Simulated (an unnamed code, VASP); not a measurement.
**One calculation of Al4W3C4 (an interface model), two programs**

```
C W Al
1.0
     1.46024    2.52922    0.00000
    -2.92049    0.00000    0.00000
     0.00000    0.00000   29.33286
C W Al
4 3 4
Direct
  0.66667 0.33333 0.20455
  0.66667 0.33333 0.29355
  0.66667 0.33333 0.38845
  0.66667 0.33333 0.48035
  0.00000 0.00000 0.24189
  0.00000 0.00000 0.34103
  0.00000 0.00000 0.43932
  0.66667 0.33333 0.54685
  0.33333 0.66667 0.62478
  0.00000 0.00000 0.70409
  0.66667 0.33333 0.78312
```

Alike in both runs: task single point; functional PBE; k mesh 21 × 21 × 1; occupations methfessel-paxton of order 1, width 0.1 eV; no spin polarisation.

|  | VASP | unnamed code |
| --- | --- | --- |
| version | VASP 6.6.1 | unnamed code |
| potentials or method | VASP PAW PBE potentials, release 64 (C, W_sv, Al) | scalar-relativistic, plane waves, PAW |
| plane-wave cutoff (eV) | 520 | 420 |
| valence electrons in the cell | 70 | 70 |

VASP gave:

| Quantity | Value |
| --- | --- |
| gap on the k mesh at the Fermi level (eV) | none |
| rms of the force components (eV/Å) | 0.027 |

Task: What did the unnamed code give for the same quantities?

Result: gap on the k mesh at the Fermi level (eV): none; rms of the force components (eV/Å): 0.023.

A gap of «none» marks a metal or a gap that the smearing closes. The unnamed code warned: «vacuum_density_over_bound».

Spin-orbit coupling is left out, which matters for the levels of W.

Run times:

- unnamed code: 19 s of wall time on 4 threads of an Intel Xeon Platinum 8259CL (Skylake/Cascade Lake), started by `dft run input.yaml --threads 4 --pin off --max-ram 10240MiB --backend cpu --events-out ev --progress --plain --runs-dir out`.

Each time is that of a single run on a shared host, so it is rough. A run may also have computed things that aren't shown. The unnamed code was a development build.
